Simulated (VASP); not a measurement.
A VASP calculation is set up with these files.

File KPOINTS:
```
Automatic mesh
0
Gamma
5 5 5
0 0 0
```

INCAR:
```
SYSTEM = InSb
PREC = Accurate
ENCUT = 400
EDIFF = 1E-6
NELM = 100
ALGO = Normal
LREAL = .FALSE.
LASPH = .TRUE.
ISMEAR = 0
SIGMA = 0.05
GGA = PE
LMAXMIX = 4
LWAVE = .FALSE.
LCHARG = .FALSE.
ISIF = 2
LSORBIT = .TRUE.
MAGMOM = 0 0 0 0 0 0
GGA_COMPAT = .FALSE.
```

File POSCAR:
```
InSb
1
    0.0000000000     3.2400000000     3.2400000000
    3.2400000000     0.0000000000     3.2400000000
    3.2400000000     3.2400000000     0.0000000000
In Sb
1 1
Direct
  0.0000000000   0.0000000000   0.0000000000
  0.2500000000   0.2500000000   0.2500000000
```

POTCAR, in this order: In_d Sb (PBE.64 set). Program: vasp_std.

Output

File standard output:
```
 POSCAR found type information on POSCAR InSb
 POSCAR found :  2 types and       2 ions
 Reading from existing POTCAR

 -----------------------------------------------------------------------------
|                                                                             |
|     EEEEEEE  RRRRRR   RRRRRR   OOOOOOO  RRRRRR      ###     ###     ###     |
|     E        R     R  R     R  O     O  R     R     ###     ###     ###     |
|     E        R     R  R     R  O     O  R     R     ###     ###     ###     |
|     EEEEE    RRRRRR   RRRRRR   O     O  RRRRRR       #       #       #      |
|     E        R   R    R   R    O     O  R   R                               |
|     E        R    R   R    R   O     O  R    R      ###     ###     ###     |
|     EEEEEEE  R     R  R     R  OOOOOOO  R     R     ###     ###     ###     |
|                                                                             |
|     ERROR: Noncollinear calculations require that VASP is compiled          |
|     without the flag -DNGXhalf and-DNGZhalf.                                |
|     You probably tried to run a noncollinear calculation                    |
|     (LNONCOLLINEAR=T) with the executable vasp_std. Use vasp_ncl            |
|     instead!                                                                |
|                                                                             |
|       ---->  I REFUSE TO CONTINUE WITH THIS SICK JOB ... BYE!!! <----       |
|                                                                             |
 -----------------------------------------------------------------------------
```

Problem. From input and log, find the fault in this run and mend it.

Solution. The cause: LSORBIT needs the non-collinear program vasp_ncl. VASP stops with an error: ERROR: Noncollinear calculations require that VASP is compiled without the flag -DNGXhalf and-DNGZhalf. You probably tried to run a noncollinear calculation (LNONCOLLINEAR=T) with the executable vasp_std. Use vasp_ncl instead! ----> I REFUSE TO CONTINUE WITH THIS SICK JOB ... BYE!!! <---- To mend it, run vasp_ncl.

The mended run (PBE GGA with spin-orbit coupling, plane waves, VASP's PBE PAW potentials (set 64)) converges, and its OSZICAR ends with
```
   1 F= -.69556565E+01 E0= -.69554308E+01  d E =-.451352E-03  mag=     0.0000    -0.0000    -0.0000
```

The compound is InSb in the zinc blende structure. The cell was not relaxed at this level.
